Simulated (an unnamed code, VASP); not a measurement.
# Cross-check of WSeS (2H-WSSe 4 layers, 2H (AA')) between VASP and the unnamed code

Aim: how closely do two programs agree when they are given the same cell, functional and k mesh? Of the first pair: The structure shown is the start of the unnamed-code relaxation below; VASP solves that cell, so the two are compared at the walk's first step.

Method: plane waves, with VASP 6.6.1 beside it; PBE with D3(BJ), in the unnamed code.

**1. Starting point**

The cell holds 12 atoms: 4 Se, 4 W and 4 S. Cell: a = 3.250 Å, b = 3.250 Å, c = 78.169 Å, α = 90.0°, β = 90.0°, γ = 120.0°. Vacuum lies along c.

**2. The unnamed code: relaxation, PBE with D3(BJ)**

The unnamed code runs on its PAW soft_1 files.

The two programs are compared at the cell with which this relaxation starts, whose forces are those of its first step.

input.yaml reads:

```yaml
crystal:
  lattice:
    - [3.25, 0.0, 0.0]
    - [-1.625, 2.8145825623, 0.0]
    - [0.0, 0.0, 78.1692512295]
  atoms:
    - { symbol: Se, position: [0.3333333333, 0.6666666667, 0.3492421837] }
    - { symbol: W, position: [0.0, 0.0, 0.3736855538] }
    - { symbol: S, position: [0.3333333333, 0.6666666667, 0.3953576671] }
    - { symbol: Se, position: [0.0, 0.0, 0.4343755667] }
    - { symbol: W, position: [0.3333333333, 0.6666666667, 0.4588189368] }
    - { symbol: S, position: [0.0, 0.0, 0.4804910502] }
    - { symbol: Se, position: [0.3333333333, 0.6666666667, 0.5195089498] }
    - { symbol: W, position: [0.0, 0.0, 0.5439523199] }
    - { symbol: S, position: [0.3333333333, 0.6666666667, 0.5656244333] }
    - { symbol: Se, position: [0.0, 0.0, 0.6046423329] }
    - { symbol: W, position: [0.3333333333, 0.6666666667, 0.6290857029] }
    - { symbol: S, position: [0.0, 0.0, 0.6507578163] }
  periodic: [true, true, false]
kpoints:
  mp_grid: { grid: [12, 12, 1] }
hamiltonian:
  xc: pbe
  dispersion: d3bj
  pseudopotentials: { kind: paw, paw: { folder: soft_1 } }
scf:
  occupations: { method: fermi_dirac, width: 0.05 }
  convergence: { dr2_threshold: 1.0e-09 }
relax:
  f_tol: 0.004
  max_steps: 90
  cell: {}
output:
  write_potential: true
  write_density: true
  volumetric_format: npy
```

Command:

```bash
$ dft run input.yaml --threads 4 --pin off --max-ram 8192MiB --backend cpu --events-out ev --progress --plain --runs-dir out
```

Numbers of over 12 decimals in the logs are rounded to 6 here.

What it wrote:

```text
Warning: relax.cell: scf.convergence.dr2_threshold = 1e-9 eV is looser than the 1.06487329846e-10 eV advised for a relaxation that steers and ends on the stress (1e-10 eV for each atom of the cell: 12, times the square of relax.cell.stress_2d_tol = 0.05 N/m over 33.6 Å (the atoms' height at the walk's start and 5 Å past either face), 1.489e-2 GPa, over a crystal's default 0.05). What an SCF threshold leaves in a stress goes as its square root, and in the free energy as the threshold itself, and one threshold admits the most on a small cell: [figures from the program's tests cut] Set scf.convergence.dr2_threshold to 1.06487329846e-10 eV or tighter. [rest of the remark cut]
Engine: dft, aarch64-unknown-linux-gnu
Pseudopotentials: kind: paw
Pseudopotential: Se, paw, valence charge 16, recommended cutoff 420 eV (normal), soft_1/Se.paw
Pseudopotential: W, paw, valence charge 14, recommended cutoff 420 eV (normal), soft_1/W.paw
Pseudopotential: S, paw, valence charge 6, recommended cutoff 420 eV (normal), soft_1/S.paw
Functional definition: PBE
  parameter kappa = 0.804
  parameter beta = 0.066725
  exchange = pbe_x(kappa = kappa, mu = beta*pi^2/3)
  correlation = pbe_c(beta = beta)
Crystal: 12 atoms, lattice volume = 715.045 Å³
Basis set: ecut = 420 eV, 14241 PW (Γ), exchange–correlation on 48×48×1080 points (8 copies of the dense FFT grid, shifted against one another)
Bands: 87, of which v1, the nominal top of the filled ones, is band 72 counted from 1 (71 counted from 0)
Symmetry: 6 space group operations
Space group: P3m1 (ITA 156), of the structure as read, at distance tolerance 8.9e-5 Å
k-points: 19 of 144 (time reversal used)
Non-local potential: Se, projectors of the file, l = 0: 2, l = 1: 2, l = 2: 3, l = 3: 1
Non-local potential: W, projectors of the file, l = 0: 3, l = 1: 2, l = 2: 2, l = 3: 1
Non-local potential: S, projectors of the file, l = 0: 2, l = 1: 2, l = 2: 1
PAW form: soft (Blöchl's): semilocal exchange-correlation on the pseudo side does not see the compensation charge
PAW one-centre angular grid: Se, 590 points (default); XC on 64 Gauss nodes
PAW one-centre angular grid: W, 590 points (default); XC on 64 Gauss nodes
PAW one-centre angular grid: S, 110 points (default); XC on 64 Gauss nodes
Initial density: superposition of atomic densities (neutral atoms: chi_scale 0, normalization atom)
Initial wavefunctions: pseudopotential atomic-orbital guess
Functional: x = pbe(κ = 0.804, μ = 0.219515), c = pbe(β = 0.066725)
SCF iter   1: F=—  HF=-67040.620676 eV  |F-HF|=—  |Δ(HF+E_count)|=         —  Δρ=2.32e-2  dr2=6.57e0  ethr=3.10e-3  ⟨swp⟩=13.0  Hψ=9805  notcnv=0
preconditioner: auto → Resta (q_TF=auto, 2.089 Å⁻¹)  ε∞=3.2  [insulator: Δε(μ)=0.928 eV  Ē_g=8.005 eV  σ=0.050 eV  W_gap=1.00  n_scr=50 (ndim 8)  ℏωp=11.8 eV  f_vac=0.652  D(μ)=0.00/eV (n_scr^D=0)  ε∞_Penn≈3.2  vacuum switching on, ρ_ref=4.6e-3 e/Å³]
SCF iter   2: F=—  HF=-67046.425590 eV  |F-HF|=—  |Δ(HF+E_count)|=    5.80e0  Δρ=5.00e-2  dr2=4.09e3  ethr=3.10e-3  ⟨swp⟩=4.4  Hψ=3345  notcnv=0  defer=133  recentre
preconditioner: auto → LDOS  [metal: Δε(μ)=0.034 eV  Ē_g=7.667 eV  σ=0.050 eV  W_gap=0.17  n_scr=50 (ndim 8)  ℏωp=11.8 eV  f_vac=0.652  D(μ)=7.43/eV (n_scr^D=34)  β→1.0]
SCF iter   3: F=—  HF=-67040.318925 eV  |F-HF|=—  |Δ(HF+E_count)|=    6.11e0  Δρ=2.11e-2  dr2=5.44e0  ethr=3.10e-3  ⟨swp⟩=3.8  Hψ=3072  notcnv=0  defer=63
SCF iter   4: F=—  HF=-67040.127944 eV  |F-HF|=—  |Δ(HF+E_count)|=   1.91e-1  Δρ=1.95e-2  dr2=4.54e0  ethr=3.10e-3  ⟨swp⟩=1.4  Hψ=1984  notcnv=0  defer=67
SCF iter   5: F=—  HF=-67039.440096 eV  |F-HF|=—  |Δ(HF+E_count)|=   6.88e-1  Δρ=1.21e-2  dr2=2.17e0  ethr=3.10e-3  ⟨swp⟩=2.1  Hψ=2173  notcnv=0  defer=86
SCF iter   6: F=—  HF=-67039.172797 eV  |F-HF|=—  |Δ(HF+E_count)|=   2.67e-1  Δρ=3.15e-3  dr2=3.35e-1  ethr=1.51e-3  ⟨swp⟩=3.7  Hψ=3133  notcnv=0  defer=89
SCF iter   7: F=—  HF=-67039.167245 eV  |F-HF|=—  |Δ(HF+E_count)|=   5.55e-3  Δρ=2.20e-3  dr2=2.67e-1  ethr=2.32e-4  ⟨swp⟩=2.7  Hψ=2788  notcnv=0  defer=111
SCF iter   8: F=—  HF=-67039.168565 eV  |F-HF|=—  |Δ(HF+E_count)|=   1.32e-3  Δρ=1.73e-3  dr2=2.90e-1  ethr=1.85e-4  ⟨swp⟩=3.1  Hψ=2575  notcnv=0  defer=114
SCF iter   9: F=—  HF=-67039.161793 eV  |F-HF|=—  |Δ(HF+E_count)|=   6.77e-3  Δρ=6.49e-4  dr2=1.83e-1  ethr=1.85e-4  ⟨swp⟩=3.2  Hψ=2206  notcnv=0  defer=115
[...]
WARN: The output density's exchange-correlation potential varies sharply where the density is thin. Do not read a vacuum level from v_tot or v_xc, or from such a field of the output density. On a cell that repeats whose density bears no net charge and no dipole along the vacuum's axis use v_es (v_loc + v_h of the components); under efield.dipole_correction with no amplitude use v_es + v_field, which holds any externa [...]
SCF converged after 7 iterations
Free energy (F): -67041.311848 eV
Harris-Foulkes:  -67041.311848 eV  (|F-HF|=7.57e-10)
Internal energy: -67041.308348 eV  (E = F + TS)
E sigma→0 (E₀):  -67041.310098 eV
Entropy (-TS):   -0.003500 eV (-0.292 meV/atom)
Fermi energy:    -4.515461 eV
--- Per-component energies (eV) ---
  E_band       = -4571.485855
  E_kinetic    = 2559.890287
  E_local      = -2395458.677776  (includes V_loc(G=0)·N_el)
  E_nonlocal   = -1380.328642
  E_hartree    = 1196384.080334
  E_xc         = -1770.528577
  E_vxc        = -1623.125495  (∫ρ·V_xc dr)
  E_paw        = -45264.140908  (= ΣΔE_a)
  E_vpaw       = -1437.399959  (= ΣTr[D̂ρ^β])
  E_aug_tail   = -0.000859  (compensation charges beyond the density's cutoff)
  E_ewald      = 1177893.454855
  E_disp       = -5.057061  (pairwise vdW)
  E_smearing   = -0.003500  (= −TS)
  E_closure    = -0.000000  (closes the sum)
  Σ components = -67041.311848   (vs F -67041.311848, Δ=0.00e0)
--- Forces (eV/Å), atoms counted from 1 ---
  atom   1  Se     0.00000000    -0.00000000    -0.00133244
  atom   2  W     -0.00000000     0.00000000    -0.00038534
  atom   3  S      0.00000000     0.00000000     0.00254738
  atom   4  Se    -0.00000000     0.00000000    -0.00104413
  atom   5  W      0.00000000    -0.00000000    -0.00074218
  atom   6  S      0.00000000     0.00000000     0.00132924
  atom   7  Se     0.00000000    -0.00000000     0.00004872
  atom   8  W      0.00000000     0.00000000    -0.00107331
  atom   9  S     -0.00000000    -0.00000000    -0.00058321
  atom  10  Se    -0.00000000     0.00000000    -0.00023141
  atom  11  W      0.00000000    -0.00000000    -0.00051358
  atom  12  S      0.00000000     0.00000000     0.00197835
  max |Σ_I F_I| component: 1.92e-6 eV/Å
--- 2D stress c σ (N/m, compression-positive) ---
        0.006715      -0.000000       0.000000
        0.000000       0.006715       0.000000
        0.000000       0.000000       0.000000
  P = ½ c Tr σ = 0.0067 N/m
--- Band table (eV; the first three rows and the last of 19) ---
  k-point 0: bands = [... 68 lower, -5.8753, -5.4024, -5.0283, -4.5268, -3.1773, -3.1773, -2.9089, -2.9089, ... 11 higher]
  k-point 1: bands = [... 68 lower, -5.8706, -5.4583, -5.1190, -4.6734, -3.3351, -3.2335, -3.1399, -2.8795, ... 11 higher]
  k-point 2: bands = [... 68 lower, -6.1321, -5.8450, -5.4571, -5.0482, -3.9110, -3.4203, -3.3783, -3.0734, ... 11 higher]
  k-point 18: bands = [... 68 lower, -6.1456, -5.6732, -5.2114, -4.6745, -4.2995, -3.8206, -3.3605, -3.2937, ... 11 higher]
  the weakly bound empty levels are not read free of the cell's end (no_gap_told)
--- Relaxed structure (11 steps of the walk, 9 accepted, 1 SCFs on fresh bases) ---
  F+E_penalty+E_count = -67041.31184774 eV   max|allowed force component| = 2.548e-3 eV/Å   (the final SCF, on the basis selected at the relaxed cell)
  cell:  # Å, volume = 700.5574 Å³
    - [3.216908, 0, 0.0]
    - [-1.608454, 2.785924, 0.0]
    - [0.0, 0.0, 78.1692512295]
  atoms:
    - { symbol: Se, position: [0.333333, 0.666667, 0.359597] }
    - { symbol: W, position: [0.0, -2.7755575615628914e-17, 0.381600] }
    - { symbol: S, position: [0.333333, 0.666667, 0.401324] }
    - { symbol: Se, position: [0, -2.7755575615628914e-17, 0.439410] }
    - { symbol: W, position: [0.333333, 0.666667, 0.461387] }
    - { symbol: S, position: [0.0, -2.7755575615628914e-17, 0.481097] }
    - { symbol: Se, position: [0.333333, 0.666667, 0.519131] }
    - { symbol: W, position: [0.0, -2.7755575615628914e-17, 0.541107] }
    - { symbol: S, position: [0.333333, 0.666667, 0.560813] }
    - { symbol: Se, position: [0.0, -2.7755575615628914e-17, 0.598793] }
    - { symbol: W, position: [0.333333, 0.666667, 0.620771] }
    - { symbol: S, position: [0, -2.7755575615628914e-17, 0.640513] }
```

Elapsed: 9.2 min, on 4 threads of Arm Neoverse V2, shared host; peak memory 2.1 GiB.

[end of part 1 of 2]

[Lines on the potential files, build, host, timing and source positions are cut from VASP's logs without a mark.]

[Logs are printed without paths, hosts, clocks, repeated set-up lines and the standing remarks that a program may print on its own settings, such as how far it seeks lower states.]

[Hosts, paths, dates, database ids (printed as entryN), source tags and the programs' standing remarks are cut or masked in the printed files.]

[VASP runs that did not converge can be left out without a line of their own.]
